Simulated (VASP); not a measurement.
# AlNi3 with r2SCAN + rVV10: from relaxation to properties, part 7 of 13

Aim: relax AlNi3, then compute properties on the relaxed cell. The start is a computed cell from the Materials Project.

VASP 6.6.1, plane waves and PAW; the level of theory is named at each step.

Still holding for the runs below: The magnetic order is the only one that the search above brought to convergence with its moments; longer or canted patterns were not tried. The k-mesh is coarse for a metal.

So far, moment of the cell, from the last line of the log (μB): step 2 (magnetic order: ferromagnetic) 0.855; step 8 (relaxing cell and atoms (r2SCAN + rVV10)) 0.853.

## Step 9: Density, ELF and potential (r2SCAN + rVV10)

Level of this step: r2SCAN with rVV10, spin-polarised from a ferromagnetic start; plane waves and PAW (Al, Ni) (VASP).

A single point on the relaxed cell gives a clean self-consistent state, with density, ELF and potential written out.

Input file INCAR:

```
SYSTEM = AlNi3
PREC = Accurate
ENCUT = 400
EDIFF = 1E-06
NELM = 100
ISMEAR = 1
SIGMA = 0.2
LREAL = .FALSE.
ALGO = Normal
METAGGA = R2SCAN
LUSE_VDW = .TRUE.
IVDW_NL = 2
BPARAM = 11.95
CPARAM = 0.0093
LASPH = .TRUE.
NBANDS = 25
ISPIN = 2
MAGMOM = -0.02 0.32 0.32 0.32
LMAXMIX = 4
LORBIT = 11
LWAVE = .FALSE.
LCHARG = .TRUE.
ISIF = 2
LELF = .TRUE.
LVHAR = .TRUE.
```

Input file POSCAR:

```
AlNi3
1.0
    3.5153232948      0.0000000000      0.0000000000
    0.0000000000      3.5153232948      0.0000000000
    0.0000000000      0.0000000000      3.5153232948
Al Ni
1 3
Direct
    0.0000000000      0.0000000000      0.0000000000
    0.0000000000      0.5000000000      0.5000000000
    0.5000000000      0.0000000000      0.5000000000
    0.5000000000      0.5000000000      0.0000000000
```

Input file KPOINTS:

```
Automatic mesh
0
Gamma
6 6 6
0 0 0
```

Potentials, in the order of the species: Al and Ni (PBE family, release 64).

Command:

```bash
mpirun -np 8 vasp_std
```

The log of the run:

```text
[banner, memory and clock lines left out]
running    8 mpi-ranks, on    1 nodes
 distrk:  each k-point on    8 cores,    1 groups
 distr:  one band on    1 cores,    8 groups

 POSCAR found type information on POSCAR AlNi
 POSCAR found :  2 types and       4 ions
 [... a notice as in an earlier step ...]

 [... a notice as in an earlier step ...]

 [... a notice as in an earlier step ...]

 LDA part: xc-table for (None), standard interpolation
|                                                                             |
|           W    W    AA    RRRRR   N    N  II  N    N   GGGG   !!!           |
|           W    W   A  A   R    R  NN   N  II  NN   N  G    G  !!!           |
|           W    W  A    A  R    R  N N  N  II  N N  N  G       !!!           |
|           W WW W  AAAAAA  RRRRR   N  N N  II  N  N N  G  GGG   !            |
|           WW  WW  A    A  R   R   N   NN  II  N   NN  G    G                |
|           W    W  A    A  R    R  N    N  II  N    N   GGGG   !!!           |
|                                                                             |
|     The number of bands has been changed from the values supplied in        |
|     The orbitals not found in the WAVECAR file will be initialized with     |
|     random numbers, which is usually adequate. For correlated               |
|     calculations, however, you should redo the groundstate calculation.     |
|     I found NBANDS = 25. Now, NBANDS = 32.                                  |
|                                                                             |

 POSCAR, INCAR and KPOINTS ok, starting setup
 FFT: planning ... GRIDC
 FFT: planning ... GRID_SOFT
 FFT: planning ... GRID
 WAVECAR not read
 entering main loop
       N       E                     dE             d eps       ncg     rms          rms(c)
Total rVV10 correction in eV:      0.8482919    38.8319069
DAV:   1     0.152473102922E+03    0.15247E+03   -0.11203E+04  2672   0.113E+03
DAV:   2    -0.383337489531E+02   -0.19081E+03   -0.17304E+03  2608   0.246E+02
DAV:   3    -0.515409451116E+02   -0.13207E+02   -0.12350E+02  3056   0.779E+01
DAV:   4    -0.517798376524E+02   -0.23889E+00   -0.23860E+00  2952   0.104E+01
DAV:   5    -0.517892487246E+02   -0.94111E-02   -0.94105E-02  3336   0.180E+00    0.208E+01
Total rVV10 correction in eV:      0.7728346    38.8319126
DAV:   6    -0.489108207445E+02    0.28784E+01   -0.29215E+01  2968   0.978E+01    0.220E+01
Total rVV10 correction in eV:      0.8067914    38.8319134
DAV:   7    -0.434364203353E+02    0.54744E+01   -0.93288E+00  3160   0.483E+01    0.317E+00
Total rVV10 correction in eV:      0.8027880    38.8319130
DAV:   8    -0.435016632656E+02   -0.65243E-01   -0.20493E-01  3104   0.402E+00    0.202E+00
Total rVV10 correction in eV:      0.7974651    38.8319130
DAV:   9    -0.434999771395E+02    0.16861E-02   -0.37874E-02  3664   0.358E+00    0.777E-01
Total rVV10 correction in eV:      0.7964877    38.8319130
DAV:  10    -0.435036341814E+02   -0.36570E-02   -0.11119E-02  3000   0.110E+00    0.344E-01
Total rVV10 correction in eV:      0.7962376    38.8319130
DAV:  11    -0.435041633016E+02   -0.52912E-03   -0.10255E-03  3176   0.343E-01    0.190E-01
Total rVV10 correction in eV:      0.7958447    38.8319130
DAV:  12    -0.435042567459E+02   -0.93444E-04   -0.36801E-04  3328   0.262E-01    0.790E-02
Total rVV10 correction in eV:      0.7959719    38.8319130
DAV:  13    -0.435042596409E+02   -0.28950E-05   -0.91715E-05  2912   0.114E-01    0.226E-02
Total rVV10 correction in eV:      0.7960033    38.8319130
DAV:  14    -0.435042572781E+02    0.23628E-05   -0.74437E-06  3280   0.254E-02    0.788E-03
Total rVV10 correction in eV:      0.7960152    38.8319130
DAV:  15    -0.435042566341E+02    0.64402E-06   -0.77191E-07  2152   0.117E-02
Total rVV10 correction in eV:      0.7960207    38.8319130
Total rVV10 correction in eV:      0.7960177    38.8319130
   1 F= -.43504257E+02 E0= -.43506749E+02  d E =0.747612E-02  mag=     0.8535
```

Run time: 26 s. Hardware: 8 MPI ranks of Intel Xeon Platinum 8259CL at 2.50GHz (Skylake/Cascade Lake), shared host; peak memory 1.1 GiB.

OUTCAR, selected parts (step 9):

```text
   k-points           NKPTS =     20   k-points in BZ     NKDIM =     20   number of bands    NBANDS=     32

   ENCUT  =  400.0 eV  29.40 Ry    5.42 a.u.   5.73  5.73  5.73*2*pi/ulx,y,z

   NELECT =      33.0000    total number of electrons

 E-fermi :   9.8944

 spin component 1
 k-point     1 :       0.0000    0.0000    0.0000
  band No.  band energies     occupation
    ...
     12       9.0535      1.00000
     13       9.3945      1.00116
     14       9.5055      1.00952
     15       9.5055      1.00952
     16       9.5055      1.00952
     17      10.7870     -0.00000
     18      10.7870     -0.00000
     19      10.7870     -0.00000
     20      16.7592      0.00000
     21      16.7592      0.00000
    ...

 k-point     2 :       0.1667    0.0000    0.0000
  band No.  band energies     occupation
    ...
     13       8.9877      1.00000
     14       9.0544      1.00000
     15       9.2682      1.00004
     16       9.5056      1.00955
     17       9.6102      1.03098
     18      11.7607     -0.00000
     19      11.7607     -0.00000
     20      16.7162      0.00000
     21      17.4702      0.00000
     22      19.3068      0.00000
    ...

  Total        0.0086068      0.0086068      0.0086068      0.0000000     -0.0000000      0.0000000
  in kB        0.3174374      0.3174374      0.3174374      0.0000000     -0.0000000      0.0000000
  external PRESSURE =       0.3174374 kB  Pullay stress =       0.0000000 kB

 POSITION                                       TOTAL-FORCE (eV/Angst)
 -----------------------------------------------------------------------------------
      0.00000      0.00000      0.00000         0.000000      0.000000      0.000000
      0.00000      1.75766      1.75766         0.000000      0.000000      0.000000
      1.75766      0.00000      1.75766         0.000000      0.000000      0.000000
      1.75766      1.75766      0.00000         0.000000      0.000000      0.000000
 -----------------------------------------------------------------------------------
    total drift:                                0.000000     -0.000000     -0.000000

  FREE ENERGIE OF THE ION-ELECTRON SYSTEM (eV)
  ---------------------------------------------------
  free  energy   TOTEN  =       -43.5042566341 eV

  energy  without entropy=      -43.5117327571  energy(sigma->0) =      -43.50674868

[... 5 parts as in an earlier step ...]

[... 16 further parts left out ...]
```

With spin, VASP writes an ELF for each channel.

This step gave:

| Property | Result |
| --- | --- |
| SCF cycles | 15 |
| bands | 32 |
| free energy (TOTEN) | -43.50 eV |
| pressure | 0.03174 GPa |
| moment of the cell, from the last line of the log | 0.8535 μB |

Valence electrons inside each PAW sphere by angular momentum. Sphere charges, by row:

```csv
atom,s (e),p (e),d (e),tot (e)
Al1,0.414,0.421,0,0.835
Ni2,0.526,0.58,8.39,9.496
Ni3,0.526,0.58,8.39,9.496
Ni4,0.526,0.58,8.39,9.496
```

Spin density in the ac plane at fractional y = 0.000, with atoms of Al and Ni within 0.2 Å of it.

Ten even steps from '0' (-0.01 e/Å³) to '9' (0.68 e/Å³), each cell a mean:
```
00000000000000
00000000000000
00000000000000
00000000000000
00000012100000
00000146410000
00000379620000
00000157410000
00000013100000
00000000000000
00000000000000
00000000000000
00000000000000
00000000000000
```
Columns run along a (3.5 Å), rows up along c (3.5 Å). Atoms in or near the plane, at fractional coordinates: Al at (0.00, 0.00), Ni at (0.50, 0.50).

Valence density in the ac plane at fractional y = 0.000, with atoms of Al and Ni within 0.2 Å of it. It is the smooth field of the valence electrons, not physical close to the nuclei.

Ten steps, logarithmic in the rise over the least value, from '_' (0 e/Å³) to '@' (13 e/Å³), each cell a mean:
```
____....::::::..::::::....__
......::::::::::::::::::....
....::::::::::::::::::::::..
::::::::::--======--::::::::
::::::::--++####**++--::::::
..::::::==##%%@@%%**==::::::
..::::--++%%@@@@@@##==::::..
..::::--++##@@@@%%##==::::::
::::::::==**##%%##++--::::::
::::::::--==++++==--::::::::
..::::::::::----::::::::::..
......::::::::::::::::::....
____..::::::::::::::::....__
____....::::......::::....__
```
Columns run along a (3.5 Å), rows up along c (3.5 Å). Atoms in or near the plane, at fractional coordinates: Al at (0.00, 0.00), Ni at (0.50, 0.50).

ELF of up spins in the ac plane at fractional y = 0.000, with atoms of Al and Ni within 0.2 Å of it. It is the smooth field of the valence electrons, not physical close to the nuclei.

Values, 14 rows by 14 columns, each cell a mean:
```
0.01 0.04 0.15 0.36 0.45 0.41 0.34 0.32 0.36 0.42 0.44 0.31 0.12 0.03
0.08 0.14 0.29 0.44 0.45 0.37 0.29 0.27 0.30 0.38 0.46 0.41 0.26 0.12
0.27 0.33 0.43 0.46 0.38 0.29 0.23 0.22 0.24 0.30 0.40 0.47 0.41 0.31
0.43 0.45 0.46 0.38 0.29 0.24 0.20 0.17 0.20 0.25 0.31 0.40 0.46 0.44
0.42 0.42 0.37 0.28 0.24 0.16 0.08 0.05 0.09 0.17 0.25 0.30 0.38 0.42
0.36 0.35 0.29 0.23 0.18 0.07 0.01 0.00 0.02 0.09 0.20 0.24 0.30 0.36
0.33 0.31 0.25 0.21 0.15 0.04 0.00 0.02 0.00 0.05 0.17 0.22 0.27 0.32
0.35 0.34 0.28 0.23 0.17 0.06 0.01 0.00 0.01 0.08 0.20 0.23 0.29 0.34
0.41 0.40 0.35 0.27 0.23 0.14 0.06 0.04 0.07 0.16 0.24 0.29 0.37 0.41
0.44 0.45 0.44 0.35 0.27 0.23 0.17 0.15 0.18 0.24 0.29 0.38 0.45 0.45
0.32 0.38 0.45 0.45 0.35 0.27 0.23 0.21 0.23 0.28 0.38 0.46 0.44 0.36
0.11 0.18 0.32 0.45 0.44 0.35 0.28 0.25 0.29 0.37 0.46 0.43 0.29 0.15
0.02 0.05 0.18 0.38 0.45 0.40 0.34 0.31 0.35 0.42 0.45 0.33 0.14 0.04
0.00 0.02 0.11 0.32 0.44 0.41 0.35 0.33 0.36 0.42 0.43 0.27 0.08 0.01
```
Columns run along a (3.5 Å), rows up along c (3.5 Å). Atoms in or near the plane, at fractional coordinates: Al at (0.00, 0.00), Ni at (0.50, 0.50).

In this run the pressure is 0.03 GPa, small enough to go on.

(Part 7 of 13 ends here.)

[Lines on the potential files, build, host, timing and source positions are cut from VASP's logs without a mark.]

[Logs are printed without paths, hosts, clocks, repeated set-up lines and the standing remarks that a program may print on its own settings, such as how far it seeks lower states.]

[Hosts, paths, dates, database ids (printed as entryN), source tags and the programs' standing remarks are cut or masked in the printed files.]

[A measured line is paired with the nearest computed mode of its activity, which favours agreement.]

[In band tables of VASP the shares of atoms and orbitals are scaled to a sum of 1 inside the atoms' spheres.]
